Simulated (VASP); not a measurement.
A convergence study with VASP on Te (atoms displaced from the space group 152 structure): a few settings are varied, all else stays as given below, so the limit is that of these other settings. The cell's lengths are 1 % over those of the tabulated start and one atom is moved, so it is off equilibrium.

```xyz
3
Lattice="2.2523 -3.9011 0.0000 2.2523 3.9011 0.0000 0.0000 0.0000 5.9893" Properties=species:S:1:pos:R:3 pbc="T T T"
Te     0.5924     1.0260     3.9929
Te     3.3199     0.0000     0.0000
Te     0.6530    -1.0260     1.9964
```

The numbers are results of PBE GGA, VASP's PBE PAW potentials (set 64) (plane waves; VASP 6.6.1), not measurements. The last row used: 900 eV cut-off, 4×4×3 Γ-centred mesh, Gaussian smearing of 0.050 eV, potentials Te_GW.

Unless said otherwise, spin-orbit coupling is left out, though it shifts the bands of the heavy elements here. Energies of different potentials or hybrids have different zeros.

```json
[
 {"setting": "ENCUT = 300, POTCAR Te", "E (eV/atom)": "-3.1319", "pressure (GPa)": "0.37", "largest force (eV/Å)": "0.169", "plane waves": "1259"},
 {"setting": "ENCUT = 400, POTCAR Te", "E (eV/atom)": "-3.1319", "pressure (GPa)": "0.37", "largest force (eV/Å)": "0.169", "plane waves": "1934"},
 {"setting": "ENCUT = 520, POTCAR Te", "E (eV/atom)": "-3.1320", "pressure (GPa)": "0.38", "largest force (eV/Å)": "0.169", "plane waves": "2849"},
 {"setting": "ENCUT = 700, POTCAR Te", "E (eV/atom)": "-3.1320", "pressure (GPa)": "0.38", "largest force (eV/Å)": "0.169", "plane waves": "4465"},
 {"setting": "ENCUT = 900, POTCAR Te", "E (eV/atom)": "-3.1320", "pressure (GPa)": "0.38", "largest force (eV/Å)": "0.169", "plane waves": "6468"},
 {"setting": "ENCUT = 300, POTCAR Te_GW", "E (eV/atom)": "___", "pressure (GPa)": "0.26", "largest force (eV/Å)": "___", "plane waves": "1259"},
 {"setting": "ENCUT = 400, POTCAR Te_GW", "E (eV/atom)": "-3.1391", "pressure (GPa)": "0.26", "largest force (eV/Å)": "0.153", "plane waves": "1934"},
 {"setting": "ENCUT = 520, POTCAR Te_GW", "E (eV/atom)": "-3.1391", "pressure (GPa)": "0.27", "largest force (eV/Å)": "0.153", "plane waves": "2849"},
 {"setting": "ENCUT = 700, POTCAR Te_GW", "E (eV/atom)": "-3.1391", "pressure (GPa)": "0.27", "largest force (eV/Å)": "0.153", "plane waves": "4465"},
 {"setting": "ENCUT = 900, POTCAR Te_GW", "E (eV/atom)": "-3.1395", "pressure (GPa)": "0.27", "largest force (eV/Å)": "0.153", "plane waves": "6468"}
]
```

Q: What belongs in the gaps?

A: 
- ENCUT = 300, POTCAR Te_GW, E (eV/atom): -3.1393
- ENCUT = 300, POTCAR Te_GW, largest force (eV/Å): 0.154

Left out are rungs that failed or repeat a setting and relaxations that didn't move; long series are thinned to 24 rows.

The compound is Te in the trig structure. The cell was not relaxed at this level, it is distorted from the ideal structure.
